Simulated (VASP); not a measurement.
VASP runs on HfSi₂ (space group Cmcm) share one base input (PBE GGA, plane waves, VASP's PBE PAW potentials (set 64)) and change the settings named in each case.

### INCAR
```
! general
SYSTEM =HfSi2
PREC   =Accurate
ENCUT  =300
LREAL  =.FALSE.
LASPH  =.TRUE.

! electronic loop
EDIFF  =1E-6
NELM   =100
ALGO   =Normal
LMAXMIX=6

! smearing
ISMEAR =0
SIGMA  =0.136

! functional
GGA    =PE

! ions
ISIF   =2

! output
LWAVE  =.FALSE.
LCHARG =.FALSE.
```

### KPOINTS
```
K-points
0
Gamma
7 7 7
```

POSCAR:
```
HfSi2
1
    1.8441770000    -7.3791190000     0.0000000000
    1.8441770000     7.3791190000     0.0000000000
    0.0000000000     0.0000000000     3.6902040000
Hf Si
2 4
Direct
  0.8942600000   0.1057400000   0.2500000000
  0.1057400000   0.8942600000   0.7500000000
  0.2502100000   0.7497900000   0.2500000000
  0.7497900000   0.2502100000   0.7500000000
  0.4471700000   0.5528300000   0.7500000000
  0.5528300000   0.4471700000   0.2500000000
```

POTCAR, in this order: Hf_pv Si (PBE.64 set). Program: vasp_std.

| change | E(σ→0) (eV/atom) | pressure (GPa) | −TS (eV) |
|---|---|---|---|
| base run | -7.4805 | -2.83 | -0.0104 |
| GGA = PS | -7.9746 | -6.54 | -0.0103 |
| GGA_COMPAT = .FALSE., LNONCOLLINEAR = .TRUE., LSORBIT = .TRUE., MAGMOM = 0.0 0.0 0.0 0.0 0.0 0.0 0.0 0.0 0.0 0.0 0.0 0.0 0.0 0.0 0.0 0.0 0.0 0.0, program vasp_ncl | -7.7057 | -2.89 | -0.0103 |
| KPOINTS 5×5×5 Γ-centred mesh | -7.4790 | -2.61 | -0.0166 |
 Energies of different potentials or functionals have different zeros. At this cut-off the stress carries a Pulay error, which pulls relaxed volumes low.

The structure comes from a computed database's HfSi2 entry; how it stands against other phases isn't given here. The cell was not relaxed at this level, and it may have been scaled.
